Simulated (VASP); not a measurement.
The system is LiOsF.

```
Li Os F
1.0
     3.55357    0.00000    0.00000
    -1.77679    3.07748    0.00000
     0.00000    0.00000    3.51066
Li Os F
1 1 1
Direct
  0.00000 0.00000 0.00000
  0.33333 0.66667 0.50000
  0.66667 0.33333 0.50000
```

The cell was built by a generator and needn't be a form met in nature.

- Program: VASP 6.6.1
- Task: relaxation of cell and atoms
- Functional: r2SCAN
- Potentials or basis: VASP PAW PBE potentials, release 64 (Li_sv, Os, F)
- Cutoff: 600 eV
- k mesh: 9 × 9 × 8
- Occupations: gaussian, width 0.05 eV
- Spin: no spin polarisation

At the start: pressure 8.7 GPa; volume 12.80 Å³/atom.

Q: Where does the relaxation end?

A: Over 29 steps the energy falls by 497.9 meV/atom and the volume is 12.23 Å³/atom (-4.4 %); space group P-6m2 (No. 187, to 0.05 Å).

The path:
| step | energy change (eV) | largest force (eV/Å) | pressure (GPa) | volume (Å³) |
| --- | --- | --- | --- | --- |
| 1 | 0.0000 | 0.0000 | 8.73 | 38.39 |
| 2 | -0.1172 | 0.0000 | -3.72 | 42.36 |
| 3 | -0.1223 | 0.0000 | -1.90 | 41.58 |
| 4 | -0.1548 | 0.0000 | -1.77 | 41.02 |
| 5 | -0.2828 | 0.0000 | -0.82 | 39.28 |
| 6 | -0.8829 | 0.0000 | 4.12 | 35.35 |
| 7 | 7.1744 | 0.0000 | 171.61 | 25.66 |
| 8 | -0.9891 | 0.0000 | 5.78 | 34.75 |
| 9 | -0.7571 | 0.0000 | 40.92 | 30.48 |
| 10 | -1.1555 | 0.0000 | 11.03 | 33.55 |
| 11 | -1.1024 | 0.0000 | 27.84 | 31.46 |
| 12 | -1.2141 | 0.0000 | 16.63 | 32.70 |
| 13 | -1.2105 | 0.0000 | 19.53 | 32.33 |
| 14 | -1.2134 | 0.0000 | 19.84 | 32.30 |
| 15 | -1.2168 | 0.0000 | 20.76 | 32.23 |
| 16 | -1.2233 | 0.0000 | 20.43 | 32.27 |
| 17 | -1.2420 | 0.0000 | 19.57 | 32.42 |
| 18 | -1.2773 | 0.0000 | 17.82 | 32.70 |
| 19 | -1.3390 | 0.0000 | 14.47 | 33.28 |
| 20 | -1.4291 | 0.0000 | 8.49 | 34.45 |
| 21 | -1.4906 | 0.0000 | -1.24 | 36.87 |
| 22 | -1.4909 | 0.0000 | -0.66 | 36.70 |
| 23 | -1.4908 | 0.0000 | -0.33 | 36.61 |
| 24 | -1.4917 | 0.0000 | -0.22 | 36.60 |
| 25 | -1.4933 | 0.0000 | 0.10 | 36.58 |
| 26 | -1.4921 | 0.0000 | 0.82 | 36.53 |
| 27 | -1.4936 | 0.0000 | 0.30 | 36.57 |
| 28 | -1.4937 | 0.0000 | 0.21 | 36.60 |
| 29 | -1.4937 | 0.0000 | -0.10 | 36.69 |

Final structure:
```yaml
crystal:
  lattice:
    - [4.19361, 0.00000, 0.00000]
    - [-2.09681, 3.63177, 0.00000]
    - [0.00000, 0.00000, 2.40891]
  atoms:
    - { symbol: Li, position: [0.00000, 0.00000, 0.00000] }
    - { symbol: Os, position: [0.33333, 0.66667, 0.50000] }
    - { symbol: F, position: [0.66667, 0.33333, 0.50000] }
```

Caveat: the cutoff is under 1.25 times the usual one of these potentials, so pressure, stress and relaxed cells hold a basis-set (Pulay) error; the PAW data sets were made with another functional, which shifts forces and pressure a little.

Timing: the r2SCAN cell relaxation behind this (3 atoms in its input) took 22 min on one MPI rank of Intel Xeon 6975P-C (Granite Rapids). Launch command: `mpirun -np 1 vasp_std > vasp.out`. The host was shared, so the time is rough.
